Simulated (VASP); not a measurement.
```xyz
3
Lattice="0.0000 2.8272 2.8272 2.8272 0.0000 2.8272 2.8272 2.8272 0.0000" Properties=species:S:1:pos:R:3 pbc="T T T"
Li     1.4136     1.4136     1.4136
Li     4.2408     4.2408     4.2408
S      0.0000     0.0000     0.0000
```

Computed with PBEsol GGA, VASP's PBE PAW potentials (set 64) (plane waves; VASP 6.6.1). Run with 600 eV cut-off, 6×6×6 Γ-centred mesh, Gaussian smearing of 0.050 eV, potentials Li_sv S.

Each row applies one change to this cell, which was relaxed at other settings and keeps the small stress of the first row; at a fixed cut-off the stress holds a Pulay part, so it need not integrate to ΔE exactly. Stress is in GPa, positive when the cell is compressed; gaps are those on the k-mesh, and 0.00 means metallic.

| change | ΔE (meV/atom) | σxx | σyy | σzz | largest shear component, with its sign (GPa) | largest force (eV/Å) | gap (eV) |
|---|---|---|---|---|---|---|---|
| none | 0.0 | -0.02 | -0.02 | -0.02 | 0.00 | 0.000 | 3.20 |
| isotropic strain of -0.5 % | 0.7 | 0.64 | 0.64 | 0.64 | 0.00 | 0.000 | 3.19 |
| biaxial strain of -1.5 % in the xz plane | (withheld) | (withheld) | (withheld) | (withheld) | (withheld) | (withheld) | (withheld) |
| biaxial strain of -0.5 % in the xz plane | 0.4 | 0.53 | 0.20 | 0.53 | 0.00 | 0.000 | 3.18 |
| biaxial strain of +4.0 % in the xy plane | (withheld) | (withheld) | (withheld) | (withheld) | (withheld) | (withheld) | (withheld) |
| isotropic strain of +2.0 % | 6.0 | -2.26 | -2.26 | -2.26 | 0.00 | 0.000 | 3.24 |

**Question.** What belongs in the gaps?

**Answer.** 
- biaxial strain of +4.0 % in the xy plane, ΔE (meV/atom): 13.9
- biaxial strain of +4.0 % in the xy plane, σxx: -3.68
- biaxial strain of +4.0 % in the xy plane, σyy: -3.68
- biaxial strain of +4.0 % in the xy plane, σzz: -1.30
- biaxial strain of +4.0 % in the xy plane, largest shear component, with its sign (GPa): 0.00
- biaxial strain of +4.0 % in the xy plane, largest force (eV/Å): 0.000
- biaxial strain of +4.0 % in the xy plane, gap (eV): 3.08
- biaxial strain of -1.5 % in the xz plane, ΔE (meV/atom): 2.7
- biaxial strain of -1.5 % in the xz plane, σxx: 1.68
- biaxial strain of -1.5 % in the xz plane, σyy: 0.67
- biaxial strain of -1.5 % in the xz plane, σzz: 1.68
- biaxial strain of -1.5 % in the xz plane, largest shear component, with its sign (GPa): 0.00
- biaxial strain of -1.5 % in the xz plane, largest force (eV/Å): 0.000
- biaxial strain of -1.5 % in the xz plane, gap (eV): 3.14

Failed runs are left out, and for metals the shear rows, which the mesh's noise covers.

The compound is Li2S in the antifluorite structure.
